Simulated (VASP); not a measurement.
**From an unnamed-code input to VASP: KH (distorted zincblende)**

Unnamed-code input

```yaml
crystal:
  lattice:
    - [-0.03, 3.1449, 3.1507]
    - [3.1306, 0.0166, 3.1041]
    - [3.1274, 3.0951, 0.0197]
  atoms:
    - { symbol: K, position: [0.0095, 0.0286, 0.9589] }
    - { symbol: H, position: [0.2436, 0.3029, 0.2517] }
kpoints:
  mp_grid: { grid: [6, 6, 6] }
hamiltonian:
  xc: pbesol
scf:
  occupations: { method: fermi_dirac, width: 0.02 }
  n_extra_bands: 4
output:
  forces: true
  stress: true
  eigenvalues: true
```

Task: Write VASP inputs for this cell and level of theory.

Result: 

INCAR

```
PREC = Accurate
IBRION = -1
NSW = 0
NBANDS = 12
ISIF = 2
SIGMA = 0.02
GGA = PS
LCHARG = .FALSE.
EDIFF = 1E-7
LREAL = .FALSE.
NELM = 120
ISMEAR = -1
LWAVE = .FALSE.
ENCUT = 520
LASPH = .TRUE.
```

KPOINTS

```
KPOINTS created by Atomic Simulation Environment
0
Gamma
6 6 6
0 0 0
```

POSCAR

```
K  H
 1.0000000000000000
    -0.0300000000000000    3.1448999999999998    3.1507000000000001
     3.1305999999999998    0.0166000000000000    3.1040999999999999
     3.1274000000000002    3.0951000000000000    0.0197000000000000
 K   H
   1   1
Cartesian
  3.0881140199999999  2.9982427000000000  0.1375992400000000
  1.7281173200000000  1.5501624500000000  1.7127009000000000
```

VASP ran with the recommended PBE PAW datasets (10 valence electrons in the cell). Other inputs would serve too.

```json
{"": "gap between bands v and c on the k mesh", "unnamed code": "3.39 eV", "VASP": "3.39 eV"}
{"": "least direct gap on the k mesh", "unnamed code": "3.63 eV", "VASP": "3.63 eV"}
{"": "pressure", "unnamed code": "-0.4 GPa", "VASP": "-0.4 GPa"}
{"": "largest force", "unnamed code": "0.21 eV/Å", "VASP": "0.21 eV/Å"}
```

Each program uses its own PAW datasets. VASP's cell holds 10 valence electrons and the unnamed code's 10. The unnamed code's stress includes a Pulay correction; VASP's doesn't.

Run time: the PBEsol single point behind this (2 atoms in its input) took 34 s of wall time on one MPI rank of Intel Xeon 6975P-C. Command: `mpirun -np 1 vasp_std`. The host was shared with other jobs, which can slow a run.
